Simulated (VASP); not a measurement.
# Bi in VASP: relaxation of the atoms with PBE

Aim: the relaxation of the atoms of Bi with PBE.

Program: VASP 6.6.1. These are calculated values, not measurements. Logs are shortened: lines on timing, memory, paths and dates and some standing lists are left out, and cuts for length are marked.

## Step 1: The cell of the first run

The cell holds a sheet with vacuum, 2 atoms: a = 4.211 Å, b = 4.309 Å, c = 27.260 Å, α = 90.00°, β = 90.00°, γ = 119.25°.

## Step 2: Relaxation of the atoms, PBE

INCAR reads:

```
SYSTEM = Bi
PREC     = Accurate       ! precision mode
ENCUT    = 520            ! plane-wave cutoff, eV
EDIFF    = 1E-6           ! SCF threshold, eV
ISMEAR   = 0              ! smearing method
SIGMA    = 0.02           ! smearing width, eV
LREAL    = .FALSE.        ! projectors in reciprocal space
LASPH    = .TRUE.         ! aspherical terms in the spheres
NELM     = 100            ! most SCF steps
ALGO     = Normal         ! electronic algorithm
ISIF     = 2              ! what is computed and relaxed
LWAVE    = .FALSE.        ! write WAVECAR
LCHARG   = .FALSE.        ! write CHGCAR
LDIPOL   = .TRUE.       
IDIPOL   = 3            
DIPOL    = 0.5 0.5 0.367
GGA      = PE             ! functional
IBRION   = 2              ! ionic algorithm
NSW      = 80             ! ionic steps
EDIFFG   = -0.001         ! ionic threshold
KPAR     = 4
```

KPOINTS reads:

```
Automatic mesh
0
G
  9 9 1
  0 0 0
```

POSCAR reads:

```
Bi
1.0
    4.2108282918      0.0000000000      0.0000000000
   -2.1054141459      3.7594683212      0.0000000000
    0.0000000000      0.0000000000     27.2600000000
Bi
2
Direct
    0.3343710105      0.6687420209      0.3988145630
    0.6656289895      0.3312579791      0.3348611523
```

Potentials or basis: VASP PAW PBE potentials, release 64 (Bi_d).

On the command line:

```
$ cat potpaw_PBE.64/Bi_d/POTCAR > POTCAR
$ mpirun -np 4 vasp_std > vasp.out
```

OUTCAR:

```text
SYSTEM = Bi
   PREC = Accurate
   ENCUT = 520
   EDIFF = 1E-6
   ISMEAR = 0
   LREAL = .FALSE.
   LASPH = .TRUE.
   NELM = 100
   ISIF = 2
   GGA = PE
   IBRION = 2
   NSW = 80
   EDIFFG = -0.001

 ion  position               nearest neighbor table
   1  0.334  0.669  0.399-   2 3.01   2 3.01   2 3.04
   2  0.666  0.331  0.335-   1 3.01   1 3.01   1 3.04

  LATTYP: Found a base centered orthorhombic cell.
 ALAT       =     4.2108282918
 B/A-ratio  =     1.7856193892
 C/A-ratio  =     6.4737857046

  Lattice vectors:

 A1 = (   2.1054141459,  -3.7594683212,   0.0000000000)
 A2 = (   2.1054141459,   3.7594683212,   0.0000000000)
 A3 = (   0.0000000000,   0.0000000000,  27.2600000000)

Analysis of symmetry for initial positions (statically):
=====================================================================
 Subroutine PRICEL returns:
 Original cell was already a primitive cell.

 Routine SETGRP: Setting up the symmetry group for a
 base centered orthorhombic supercell.

 Subroutine GETGRP returns: Found  4 space group operations
 (whereof  2 operations were pure point group operations)
 out of a pool of  8 trial point group operations.

The static configuration has the point symmetry C_1h.
 The point group associated with its full space group is C_2h.

Analysis of symmetry for dynamics (positions and initial velocities):
=====================================================================
 Subroutine PRICEL returns:
 Original cell was already a primitive cell.

 Routine SETGRP: Setting up the symmetry group for a
 base centered orthorhombic supercell.

 Subroutine GETGRP returns: Found  4 space group operations
 (whereof  2 operations were pure point group operations)
 out of a pool of  8 trial point group operations.

The dynamic configuration has the point symmetry C_1h.
 The point group associated with its full space group is C_2h.

 Subroutine INISYM returns: Found  4 space group operations
 (whereof  2 operations are pure point group operations),
 and found     1 'primitive' translations

----------------------------------------------------------------------------------------

                                     Primitive cell

  volume of cell :     431.5388

  direct lattice vectors                    reciprocal lattice vectors
     4.210828292  0.000000000  0.000000000     0.237482968  0.132997530  0.000000000
    -2.105414146  3.759468321  0.000000000     0.000000000  0.265995060  0.000000000
     0.000000000  0.000000000 27.260000000     0.000000000  0.000000000  0.036683786

  length of vectors
     4.210828292  4.308871173 27.260000000     0.272188359  0.265995060  0.036683786

  position of ions in fractional coordinates (direct lattice)
     0.334371010  0.668742021  0.398814563
     0.665628990  0.331257979  0.334861152

  ion indices of the primitive-cell ions
   primitive index   ion index
                 1           1
                 2           2

----------------------------------------------------------------------------------------

 KPOINTS: Automatic mesh

Automatic generation of k-mesh.
 Grid dimensions read from file:
 generate k-points for:    9    9    1

 Generating k-lattice:

  Cartesian coordinates                     Fractional coordinates (reciprocal lattice)
     0.026386996  0.014777503  0.000000000     0.111111111  0.000000000  0.000000000
     0.000000000  0.029555007  0.000000000     0.000000000  0.111111111  0.000000000
     0.000000000  0.000000000  0.036683786     0.000000000  0.000000000  1.000000000

  Length of vectors
     0.030243151  0.029555007  0.036683786

  Shift w.r.t. Gamma in fractional coordinates (k-lattice)
     0.000000000  0.000000000  0.000000000

 Subroutine IBZKPT returns following result:
 ===========================================

 Found     25 irreducible k-points:

 Following reciprocal coordinates:
            Coordinates               Weight
  0.000000  0.000000  0.000000      1.000000
  0.111111 -0.000000  0.000000      4.000000
  0.222222  0.000000  0.000000      4.000000
  0.333333  0.000000  0.000000      4.000000
  0.444444  0.000000  0.000000      4.000000
  0.000000  0.111111  0.000000      2.000000
[... 16 lines left out ...]
  0.333333  0.333333  0.000000      2.000000
  0.000000  0.444444  0.000000      2.000000
   k-points           NKPTS =     25   k-points in BZ     NKDIM =     25   number of bands    NBANDS=     19
   number of dos      NEDOS =    301   number of ions     NIONS =      2
   total plane-waves  NPLWV = 215040
   dimension x,y,z NGX =    32 NGY =   32 NGZ =  210
   dimension x,y,z NGXF=    64 NGYF=   64 NGZF=  420
   ions per type =               2
   NGX,Y,Z   is equivalent  to a cutoff of  12.63, 12.35, 12.81 a.u.
   NGXF,Y,Z  is equivalent  to a cutoff of  25.27, 24.69, 25.61 a.u.
 SYSTEM =  Bi
   PREC   = accura    normal or accurate (medium, high low for compatibility)
   ISTART =      0    job   : 0-new  1-cont  2-samecut
   ICHARG =      2    charge: 1-file 2-atom 10-const
   ISPIN  =      1    spin polarized calculation?
   LNONCOLLINEAR =      F non collinear calculations
   LSORBIT =      F    spin-orbit coupling
   LASPH  =      T    aspherical Exc in radial PAW
   ENCUT  =  520.0 eV  38.22 Ry    6.18 a.u.   7.83  8.01 50.69*2*pi/ulx,y,z
   NELM   =    100;   NELMIN=  2; NELMDL= -5     # of ELM steps
   EDIFF  = 0.1E-05   stopping-criterion for ELM
   LREAL  =      F    real-space projection
   EDIFFG = -.1E-02   stopping-criterion for IOM
   NSW    =     80    number of steps for IOM
   IBRION =      2    ionic relax: 0-MD 1-quasi-New 2-CG
   NFREE  =      1    steps in history (QN), initial steepest desc. (CG)
   ISIF   =      2    stress and relaxation
   ISYM   =      2    0-nonsym 1-usesym 2-fastsym
   POTIM  = 0.5000    time-step for ionic-motion
   TEBEG  =    0.0;   TEEND  =   0.0 temperature during run
   PSTRESS=    0.0 pullay stress
   NELECT =      30.0000    total number of electrons
   NUPDOWN=      -1.0000    fix difference up-down
   EMIN   =  10.00;   EMAX   =-10.00  energy-range for DOS
   EFERMI =   0.00;   METHOD = LEGACY
   ISMEAR =     0;   SIGMA  =   0.02  broadening in eV -4-tet -1-fermi 0-gaus
   EFERMI_NEDOS =   21; number of points for ismear=-14 and -15
   IALGO  =     38    algorithm
   IMIX   =      4    mixing-type and parameters
     AMIX     =   0.40;   BMIX     =  1.00
     AMIX_MAG =   1.60;   BMIX_MAG =  1.00
  volume/ion in A,a.u.               =     215.77      1456.08
  Fermi-wavevector in a.u.,A,eV,Ry     =   0.673145  1.272060  6.165129  0.453124
  Thomas-Fermi vector in A             =   1.749477
   LORBIT       =      0    0 simple, 1 ext, 2 COOP (PROOUT), +10 PAW based schemes
   GGA     = PE    functional components
   LHFCALC =     F    Hartree Fock is set to
   AEXX    =    0.0000 exact exchange contribution
   IVDW    =     0    specifies the selected vdW correction
   LEPSILON=     F    determine dielectric tensor
   LRPA    =     F    only Hartree local field effects (RPA)
 conjugate gradient relaxation of ions
 non-spin polarized calculation
 Gauss-broadening in eV      SIGMA  =   0.02
  energy-cutoff  :      520.00
  volume of cell :      431.54
 maximum number of plane-waves:     11663
   NGX = 15   NGY = 17   NGZ =101

--------------------------------------- Ionic step        1  -------------------------------------------

 number of electron      30.0000012 magnetization

 Free energy of the ion-electron system (eV)
  ---------------------------------------------------
  ext. energy  EPLUGINS =         0.00000000
  ---------------------------------------------------
  free energy    TOTEN  =        -7.53934971 eV

  energy without entropy =       -7.53934971  energy(sigma->0) =       -7.53934971

------------------------ aborting loop because EDIFF is reached ----------------------------------------

  FORCE on cell =-STRESS in cart. coord.  units (eV):
  Direction    XX          YY          ZZ          XY          YZ          ZX
  --------------------------------------------------------------------------------------
  -------------------------------------------------------------------------------------
  Total        0.8643924      0.1862790      0.1124032      0.0000000      0.0694434      0.0000000
  in kB        3.2092364      0.6915995      0.4173204      0.0000000      0.2578231      0.0000000
  external PRESSURE =       1.4393854 kB  Pullay stress =       0.0000000 kB
[... 89 lines left out ...]
  FREE ENERGIE OF THE ION-ELECTRON SYSTEM (eV)
  ---------------------------------------------------
  free  energy   TOTEN  =        -7.5399168799 eV

  energy  without entropy=       -7.5399168799  energy(sigma->0) =       -7.53991688

 dipolmoment           0.000000      0.000000      0.000000 electrons x Angstroem

[... ionic steps 4 to 16 ...]

--------------------------------------- Ionic step       17  -------------------------------------------

 number of electron      30.0000014 magnetization

------------------------ aborting loop because EDIFF is reached ----------------------------------------

  FORCE on cell =-STRESS in cart. coord.  units (eV):
  Direction    XX          YY          ZZ          XY          YZ          ZX
  --------------------------------------------------------------------------------------
  -------------------------------------------------------------------------------------
  Total        0.7628854      0.1400880     -0.0317621      0.0000000      0.0005246      0.0000000
  in kB        2.8323706      0.5201056     -0.1179234      0.0000000      0.0019475      0.0000000
  external PRESSURE =       1.0781843 kB  Pullay stress =       0.0000000 kB
[... 57 lines left out ...]
  energy  without entropy=       -7.5399354219  energy(sigma->0) =       -7.53993542

--------------------------------------- Ionic step       19  -------------------------------------------

 number of electron      30.0000014 magnetization

 dipolmoment           0.000000      0.000000     -0.000000 electrons x Angstroem

 Free energy of the ion-electron system (eV)
  ---------------------------------------------------
  ext. energy  EPLUGINS =         0.00000000
  ---------------------------------------------------
  free energy    TOTEN  =        -7.53993543 eV

  energy without entropy =       -7.53993543  energy(sigma->0) =       -7.53993543

 E-fermi :  -2.0677     XC(G=0):  -2.0528

 val. band max:       -2.1942313754   @ k =   0.0000   0.0000   0.0000
 cond. band min:      -1.7580271329   @ k =   0.0000   0.0000   0.0000
 fundamental gap:      0.4362042425
 Fermi energy:        -2.0677248666

 k-point     1 :       0.0000    0.0000    0.0000
  band No.  band energies     occupation
      1     -25.0684      2.00000
      2     -25.0642      2.00000
      3     -24.9378      2.00000
      4     -24.9297      2.00000
      5     -24.9144      2.00000
      6     -24.7548      2.00000
[... 11 lines left out ...]
     18       0.2822      0.00000
     19       1.3083      0.00000
[... 489 lines left out ...]
      3     -24.9218      2.00000
      4     -24.8485      2.00000
      5     -24.8368      2.00000
      6     -24.8174      2.00000
[... 11 lines left out ...]
     18       0.9389      0.00000
     19       2.3703      0.00000

 [... further k-points ...]

------------------------ aborting loop because EDIFF is reached ----------------------------------------

 vacuum level on the upper side and lower side of the slab       (xc-potential included)        -0.007        -0.007

  FORCE on cell =-STRESS in cart. coord.  units (eV):
  Direction    XX          YY          ZZ          XY          YZ          ZX
  --------------------------------------------------------------------------------------
  -------------------------------------------------------------------------------------
  Total        0.7635414      0.1407220     -0.0312333      0.0000000      0.0005716      0.0000000
  in kB        2.8348060      0.5224596     -0.1159601      0.0000000      0.0021220      0.0000000
  external PRESSURE =       1.0804352 kB  Pullay stress =       0.0000000 kB

 VOLUME and BASIS-vectors are now :
 -----------------------------------------------------------------------------
  energy-cutoff  :      520.00
  volume of cell :      431.54
      direct lattice vectors                 reciprocal lattice vectors
     4.210828292  0.000000000  0.000000000     0.237482968  0.132997530  0.000000000
    -2.105414146  3.759468321  0.000000000     0.000000000  0.265995060  0.000000000
     0.000000000  0.000000000 27.260000000     0.000000000  0.000000000  0.036683786
[... 8 lines left out ...]
  FREE ENERGIE OF THE ION-ELECTRON SYSTEM (eV)
  ---------------------------------------------------
  free  energy   TOTEN  =        -7.5399354268 eV

  energy  without entropy=       -7.5399354268  energy(sigma->0) =       -7.53993543

 reached required accuracy - stopping structural energy minimisation

 vacuum level on the upper side and lower side of the slab         1.680         1.680
```

Wall time 5.1 min (4 MPI ranks of Intel Xeon Platinum 8375C at 2.90GHz (Ice Lake), shared host); peak memory 0.63 GiB.

Results:

| Property | Result |
| --- | --- |
| Free energy | -7.5399 eV |
| Energy gained by relaxing | 0.3 meV/atom |
| Ionic steps | 19 |

Step by step:
| step | energy change (eV) | largest force (eV/Å) | pressure (GPa) |
| --- | --- | --- | --- |
| 1 | 0.0000 | 0.0929 | 0.14 |
| 2 | -0.0005 | 0.0247 | 0.11 |
| 3 | -0.0006 | 0.0127 | 0.10 |
| 4 | -0.0006 | 0.0128 | 0.10 |
| 5 | -0.0006 | 0.0141 | 0.11 |
| 6 | -0.0006 | 0.0026 | 0.11 |
| 7 | -0.0006 | 0.0022 | 0.11 |
| 8 | -0.0006 | 0.0023 | 0.11 |
| 9 | -0.0006 | 0.0056 | 0.11 |
| 10 | -0.0006 | 0.0047 | 0.11 |
| 11 | -0.0006 | 0.0027 | 0.11 |
| 12 | -0.0006 | 0.0030 | 0.11 |
| 13 | -0.0006 | 0.0037 | 0.11 |
| 14 | -0.0006 | 0.0041 | 0.11 |
| 15 | -0.0006 | 0.0014 | 0.11 |
| 16 | -0.0006 | 0.0022 | 0.11 |
| 17 | -0.0006 | 0.0011 | 0.11 |
| 18 | -0.0006 | 0.0021 | 0.11 |
| 19 | -0.0006 | 0.0005 | 0.11 |

Final structure:
```
Bi
1.0
     4.21083    0.00000    0.00000
    -2.10541    3.75947    0.00000
     0.00000    0.00000   27.26000
Bi
2
Direct
  0.33488 0.66976 0.39900
  0.66512 0.33024 0.33467
```

Caveat: spin-orbit coupling is left out, which moves the levels of the heavy elements.
